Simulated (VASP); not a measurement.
# Cu6Ru (Im-3m) in VASP: notebook

Runs on Cu6Ru. Level: PBE. Tasks: single point.

Everything below comes from runs of VASP 6.6.1. Logs are shortened: lines on timing, memory, paths and dates and some standing lists are left out, and cuts for length are marked.

### 1 The cell of the first run

The structure is cubic, space group Im-3m (No. 229). The conventional cell has a = 6.869 Å, b = 6.869 Å, c = 6.869 Å, α = 90.00°, β = 90.00°, γ = 90.00°. Cu (site symmetry 4mm) has 1 Cu at 2.24 Å and 1 Ru at 2.31 Å as nearest neighbours. Around Ru (site symmetry m-3m) lie 6 Cu at 2.31 Å.

The cell was built by a generator and needn't be a form met in nature.

### 2 Single point, PBE (species swapped into the RhF6 type (Im-3m, No. 229))

Contents of INCAR:

```
  PREC = Accurate
  ENCUT = 520
  EDIFF = 1E-7
  ISMEAR = 0
  SIGMA = 0.1
  LREAL = False
  LASPH = True
  NELM = 100
  ALGO = Fast
  ISIF = 2
  LWAVE = False
  LCHARG = False
  GGA = PE
  NBANDS = 49
```

Contents of KPOINTS:

```
regular mesh
0
Gamma
  8 8 8
```

Contents of POSCAR:

```
Cu6Ru
1.0
   -3.4347030166      3.4347030166      3.4347030166
    3.4347030166     -3.4347030166      3.4347030166
    3.4347030166      3.4347030166     -3.4347030166
Cu Ru
6 1
Direct
    0.0000000000      0.3366086653      0.3366086653
    0.0000000000      0.6633913347      0.6633913347
    0.3366086653      0.0000000000      0.3366086653
    0.6633913347      0.0000000000      0.6633913347
    0.3366086653      0.3366086653      0.0000000000
    0.6633913347      0.6633913347      0.0000000000
    0.0000000000      0.0000000000      0.0000000000
```

Potentials or basis: VASP PAW PBE potentials, release 64 (Cu, Ru_pv).

Command:

```
cat potpaw_PBE.64/Cu/POTCAR potpaw_PBE.64/Ru_pv/POTCAR > POTCAR
mpirun -np 1 vasp_std > vasp.out
```

OUTCAR:

```text
PREC = Accurate
   ENCUT = 520
   EDIFF = 1E-7
   ISMEAR = 0
   LREAL = False
   LASPH = True
   NELM = 100
   ISIF = 2
   GGA = PE

 ion  position               nearest neighbor table
   1  0.000  0.337  0.337-   2 2.24   7 2.31
   2  0.000  0.663  0.663-   1 2.24   7 2.31
   3  0.337  0.000  0.337-   4 2.24   7 2.31
   4  0.663  0.000  0.663-   3 2.24   7 2.31
   5  0.337  0.337  0.000-   6 2.24   7 2.31
   6  0.663  0.663  0.000-   5 2.24   7 2.31
   7  0.000  0.000  0.000-   1 2.31   2 2.31   3 2.31   4 2.31   5 2.31   6 2.31

  LATTYP: Found a body centered cubic cell.
 ALAT       =     6.8694060332

  Lattice vectors:

 A1 = (  -3.4347030166,   3.4347030166,   3.4347030166)
 A2 = (   3.4347030166,  -3.4347030166,   3.4347030166)
 A3 = (   3.4347030166,   3.4347030166,  -3.4347030166)

Analysis of symmetry for initial positions (statically):
=====================================================================
 Subroutine PRICEL returns:
 Original cell was already a primitive cell.

 Routine SETGRP: Setting up the symmetry group for a
 body centered cubic supercell.

 Subroutine GETGRP returns: Found 48 space group operations
 (whereof 48 operations were pure point group operations)
 out of a pool of 48 trial point group operations.

The static configuration has the point symmetry O_h .

Analysis of symmetry for dynamics (positions and initial velocities):
=====================================================================
 Subroutine PRICEL returns:
 Original cell was already a primitive cell.

 Routine SETGRP: Setting up the symmetry group for a
 body centered cubic supercell.

 Subroutine GETGRP returns: Found 48 space group operations
 (whereof 48 operations were pure point group operations)
 out of a pool of 48 trial point group operations.

The dynamic configuration has the point symmetry O_h .

 Subroutine INISYM returns: Found 48 space group operations
 (whereof 48 operations are pure point group operations),
 and found     1 'primitive' translations

----------------------------------------------------------------------------------------

                                     Primitive cell

  volume of cell :     162.0793

  direct lattice vectors                    reciprocal lattice vectors
    -3.434703017  3.434703017  3.434703017     0.000000000  0.145572994  0.145572994
     3.434703017 -3.434703017  3.434703017     0.145572994  0.000000000  0.145572994
     3.434703017  3.434703017 -3.434703017     0.145572994  0.145572994  0.000000000

  length of vectors
     5.949080134  5.949080134  5.949080134     0.205871302  0.205871302  0.205871302

  position of ions in fractional coordinates (direct lattice)
     0.000000000  0.336608665  0.336608665
     0.000000000  0.663391335  0.663391335
     0.336608665  0.000000000  0.336608665
     0.663391335  0.000000000  0.663391335
     0.336608665  0.336608665  0.000000000
     0.663391335  0.663391335  0.000000000
     0.000000000  0.000000000  0.000000000

  ion indices of the primitive-cell ions
   primitive index   ion index
                 1           1
                 2           2
                 3           3
                 4           4
                 5           5
                 6           6
                 7           7

----------------------------------------------------------------------------------------

 KPOINTS: regular mesh

Automatic generation of k-mesh.
 Grid dimensions read from file:
 generate k-points for:    8    8    8

 Generating k-lattice:

  Cartesian coordinates                     Fractional coordinates (reciprocal lattice)
     0.000000000  0.018196624  0.018196624     0.125000000  0.000000000  0.000000000
     0.018196624  0.000000000  0.018196624     0.000000000  0.125000000  0.000000000
     0.018196624  0.018196624  0.000000000     0.000000000  0.000000000  0.125000000

  Length of vectors
     0.025733913  0.025733913  0.025733913

  Shift w.r.t. Gamma in fractional coordinates (k-lattice)
     0.000000000  0.000000000  0.000000000

 Subroutine IBZKPT returns following result:
 ===========================================

 Found     29 irreducible k-points:

 Following reciprocal coordinates:
            Coordinates               Weight
  0.000000  0.000000  0.000000      1.000000
  0.125000  0.000000  0.000000     12.000000
  0.250000  0.000000  0.000000     12.000000
  0.375000  0.000000  0.000000     12.000000
  0.500000  0.000000  0.000000      6.000000
  0.125000  0.125000  0.000000     24.000000
[... 16 lines left out ...]
 -0.250000  0.250000  0.250000      6.000000
 -0.375000  0.375000  0.250000     24.000000
 [... further k-points ...]
   k-points           NKPTS =     29   k-points in BZ     NKDIM =     29   number of bands    NBANDS=     49
   number of dos      NEDOS =    301   number of ions     NIONS =      7
   total plane-waves  NPLWV = 110592
   dimension x,y,z NGX =    48 NGY =   48 NGZ =   48
   dimension x,y,z NGXF=    96 NGYF=   96 NGZF=   96
   ions per type =               6   1
   NGX,Y,Z   is equivalent  to a cutoff of  13.41, 13.41, 13.41 a.u.
   NGXF,Y,Z  is equivalent  to a cutoff of  26.83, 26.83, 26.83 a.u.
 SYSTEM =  unknown system
   PREC   = accura    normal or accurate (medium, high low for compatibility)
   ISTART =      0    job   : 0-new  1-cont  2-samecut
   ICHARG =      2    charge: 1-file 2-atom 10-const
   ISPIN  =      1    spin polarized calculation?
   LNONCOLLINEAR =      F non collinear calculations
   LSORBIT =      F    spin-orbit coupling
   LASPH  =      T    aspherical Exc in radial PAW
   ENCUT  =  520.0 eV  38.22 Ry    6.18 a.u.  11.06 11.06 11.06*2*pi/ulx,y,z
   NELM   =    100;   NELMIN=  2; NELMDL= -5     # of ELM steps
   EDIFF  = 0.1E-06   stopping-criterion for ELM
   LREAL  =      F    real-space projection
   EDIFFG = 0.1E-05   stopping-criterion for IOM
   NSW    =      0    number of steps for IOM
   IBRION =     -1    ionic relax: 0-MD 1-quasi-New 2-CG
   NFREE  =      0    steps in history (QN), initial steepest desc. (CG)
   ISIF   =      2    stress and relaxation
   ISYM   =      2    0-nonsym 1-usesym 2-fastsym
   POTIM  = 0.5000    time-step for ionic-motion
   TEBEG  =    0.0;   TEEND  =   0.0 temperature during run
   PSTRESS=    0.0 pullay stress
   NELECT =      80.0000    total number of electrons
   NUPDOWN=      -1.0000    fix difference up-down
   EMIN   =  10.00;   EMAX   =-10.00  energy-range for DOS
   EFERMI =   0.00;   METHOD = LEGACY
   ISMEAR =     0;   SIGMA  =   0.10  broadening in eV -4-tet -1-fermi 0-gaus
   EFERMI_NEDOS =   21; number of points for ismear=-14 and -15
   IALGO  =     68    algorithm
   IMIX   =      4    mixing-type and parameters
     AMIX     =   0.40;   BMIX     =  1.00
     AMIX_MAG =   1.60;   BMIX_MAG =  1.00
  volume/ion in A,a.u.               =      23.15       156.25
  Fermi-wavevector in a.u.,A,eV,Ry     =   1.293786  2.444900 22.774535  1.673881
  Thomas-Fermi vector in A             =   2.425409
   LORBIT       =      0    0 simple, 1 ext, 2 COOP (PROOUT), +10 PAW based schemes
   GGA     = PE    functional components
   LHFCALC =     F    Hartree Fock is set to
   AEXX    =    0.0000 exact exchange contribution
   IVDW    =     0    specifies the selected vdW correction
   LEPSILON=     F    determine dielectric tensor
   LRPA    =     F    only Hartree local field effects (RPA)
 non-spin polarized calculation
 RMM-DIIS sequential band-by-band and
 Gauss-broadening in eV      SIGMA  =   0.10
  energy-cutoff  :      520.00
  volume of cell :      162.08
 maximum number of plane-waves:      4412
 NGX is ok and might be reduce to    48
   NGX = 23   NGY = 23   NGZ = 23

 number of electron      79.9999985 magnetization

 Free energy of the ion-electron system (eV)
  ---------------------------------------------------
  ext. energy  EPLUGINS =         0.00000000
  ---------------------------------------------------
  free energy    TOTEN  =       -19.86424191 eV

  energy without entropy =      -19.78219757  energy(sigma->0) =      -19.82321974

 E-fermi :   1.9034     XC(G=0):  -9.1876

 val. band max:        1.9022901765   @ k =  -0.3750  -0.3750   0.1250
 cond. band min:       1.9054268199   @ k =   0.5000   0.0000   0.0000
 fundamental gap:      0.0031366434
 Fermi energy:         1.9033658638

 k-point     1 :       0.0000    0.0000    0.0000
  band No.  band energies     occupation
      1     -40.0463      2.00000
      2     -40.0463      2.00000
      3     -40.0463      2.00000
      4      -3.4806      2.00000
      5      -2.2896      2.00000
      6      -2.2896      2.00000
[... 41 lines left out ...]
     48       4.8134      0.00000
     49       6.6246      0.00000

 k-point     2 :       0.1250    0.0000    0.0000
  band No.  band energies     occupation
      1     -40.0463      2.00000
      2     -40.0463      2.00000
      3     -40.0463      2.00000
      4      -3.3866      2.00000
      5      -2.2756      2.00000
      6      -2.2280      2.00000
[... 41 lines left out ...]
     48       5.0734      0.00000
     49       6.9353      0.00000

 k-point     3 :       0.2500    0.0000    0.0000
  band No.  band energies     occupation
      1     -40.0463      2.00000
      2     -40.0463      2.00000
      3     -40.0463      2.00000
      4      -3.1192      2.00000
      5      -2.2288      2.00000
      6      -2.0459      2.00000
[... 41 lines left out ...]
     48       5.8325      0.00000
     49       7.6681      0.00000

 k-point     4 :       0.3750    0.0000    0.0000
  band No.  band energies     occupation
      1     -40.0463      2.00000
      2     -40.0463      2.00000
      3     -40.0463      2.00000
      4      -2.7645      2.00000
      5      -2.0969      2.00000
      6      -1.7516      2.00000
[... 977 lines left out ...]
     48       6.8879      0.00000
     49       7.4534      0.00000

 k-point    23 :      -0.2500    0.2500    0.2500
  band No.  band energies     occupation
      1     -40.0463      2.00000
      2     -40.0463      2.00000
      3     -40.0463      2.00000
      4      -2.8850      2.00000
      5      -2.3632      2.00000
      6      -1.5897      2.00000
[... 41 lines left out ...]
     48       7.2848      0.00000
     49       7.7610      0.00000

 k-point    24 :      -0.3750    0.3750    0.2500
  band No.  band energies     occupation
      1     -40.0463      2.00000
      2     -40.0463      2.00000
      3     -40.0463      2.00000
      4      -2.6494      2.00000
      5      -2.3630      2.00000
      6      -1.8428      2.00000
[... 41 lines left out ...]
     48       7.9426      0.00000
     49       8.6463      0.00000

 [... further k-points ...]
[... 5 lines left out ...]
  --------------------------------------------------------------------------------------
  -------------------------------------------------------------------------------------
  Total        0.2243154      0.2243154      0.2243154     -0.0000000      0.0000000     -0.0000000
  in kB        2.2173906      2.2173906      2.2173906     -0.0000000      0.0000000     -0.0000000
  external PRESSURE =       2.2173906 kB  Pullay stress =       0.0000000 kB

 VOLUME and BASIS-vectors are now :
 -----------------------------------------------------------------------------
  energy-cutoff  :      520.00
  volume of cell :      162.08
      direct lattice vectors                 reciprocal lattice vectors
    -3.434703017  3.434703017  3.434703017     0.000000000  0.145572994  0.145572994
     3.434703017 -3.434703017  3.434703017     0.145572994  0.000000000  0.145572994
     3.434703017  3.434703017 -3.434703017     0.145572994  0.145572994  0.000000000

 POSITION                                       TOTAL-FORCE (eV/Angst)
 -----------------------------------------------------------------------------------
      2.31230      0.00000      0.00000         0.003858     -0.000000      0.000000
      4.55710      0.00000      0.00000        -0.003858     -0.000000      0.000000
      0.00000      2.31230      0.00000         0.000000      0.003858      0.000000
      0.00000      4.55710      0.00000         0.000000     -0.003858      0.000000
      0.00000      0.00000      2.31230         0.000000     -0.000000      0.003858
      0.00000      0.00000      4.55710        -0.000000     -0.000000     -0.003858
      0.00000      0.00000      0.00000         0.000000     -0.000000     -0.000000
 -----------------------------------------------------------------------------------
    total drift:                                0.000000      0.000000     -0.000000

  FREE ENERGIE OF THE ION-ELECTRON SYSTEM (eV)
  ---------------------------------------------------
  free  energy   TOTEN  =       -19.8642419103 eV

  energy  without entropy=      -19.7821975747  energy(sigma->0) =      -19.82321974
```

It took 10 min on 1 thread of AMD EPYC 7R13 (Zen 3), shared host; peak memory 0.39 GiB.

Results:

| Quantity | Value |
| --- | --- |
| Free energy | -19.8642 eV |
| Pressure | 0.2 GPa |
| Largest force | 0.004 eV/Å |
| Band gap on the k mesh | none (metal or under the smearing width) |

Forces in eV/Å, atoms in the order of the input:
```
Cu   0.004  0.000  0.000
Cu  -0.004  0.000  0.000
Cu   0.000  0.004  0.000
Cu   0.000 -0.004  0.000
Cu   0.000  0.000  0.004
Cu   0.000  0.000 -0.004
Ru   0.000  0.000  0.000
```

### 3 Single point, PBE (species swapped into the RhF6 type (Im-3m, No. 229))

Contents of INCAR:

```
SYSTEM = Cu6Ru
ALGO = Fast ; EDIFF = 1E-6
ENCUT = 520 ; GGA = PE
ISIF = 2 ; ISMEAR = 0
LASPH = .True. ; LCHARG = .False.
LREAL = .False. ; LWAVE = .False.
NBANDS = 49 ; NELM = 80
PREC = Accurate ; SIGMA = 0.1
```

Contents of KPOINTS:

```
k-points
0
Gamma
  4 4 4
  0 0 0
```

Contents of POSCAR:

```
Cu6Ru
1.0
   -3.4333245489      3.4333245489      3.4333245489
    3.4333245489     -3.4333245489      3.4333245489
    3.4333245489      3.4333245489     -3.4333245489
Cu Ru
6 1
Direct
    0.0000000000      0.3365623649      0.3365623649
    0.0000000000      0.6634376351      0.6634376351
    0.3365623649      0.0000000000      0.3365623649
    0.6634376351      0.0000000000      0.6634376351
    0.3365623649      0.3365623649      0.0000000000
    0.6634376351      0.6634376351      0.0000000000
    0.0000000000      0.0000000000      0.0000000000
```

Potentials or basis: VASP PAW PBE potentials, release 64 (Cu, Ru_pv).

Command:

```
cat potpaw_PBE.64/Cu/POTCAR potpaw_PBE.64/Ru_pv/POTCAR > POTCAR
mpirun -np 1 vasp_std > vasp.out
```

Wall time 68 s (1 thread of Intel Xeon 6975P-C (Granite Rapids), shared host); peak memory 0.34 GiB.

It converged, with:

```yaml
Free_energy: -19.8565 eV
Pressure: 0.2 GPa
Largest_force: 0.007 eV/Å
Band_gap_on_the_k_mesh: none (metal or under the smearing width)
```

Forces in eV/Å, atoms in the order of the input:
```
Cu   0.007  0.000  0.000
Cu  -0.007  0.000  0.000
Cu   0.000  0.007  0.000
Cu   0.000 -0.007  0.000
Cu   0.000  0.000  0.007
Cu   0.000  0.000 -0.007
Ru   0.000  0.000  0.000
```

Levels at points of the mesh, in eV from the Fermi level:
```csv
k point,band 37,band 38,band 39,band 40,band 41,band 42,band 43,band 44
"(0.00, 0.00, 0.00)",0.15,0.15,0.15,0.62,0.92,0.92,1.20,1.20
"(0.50, 0.00, 0.00)",-0.43,-0.36,-0.32,-0.06,0.01,0.35,0.77,2.51
"(0.50, 0.50, 0.50)",-0.87,-0.87,-0.87,-0.32,-0.32,0.17,0.17,0.17
```
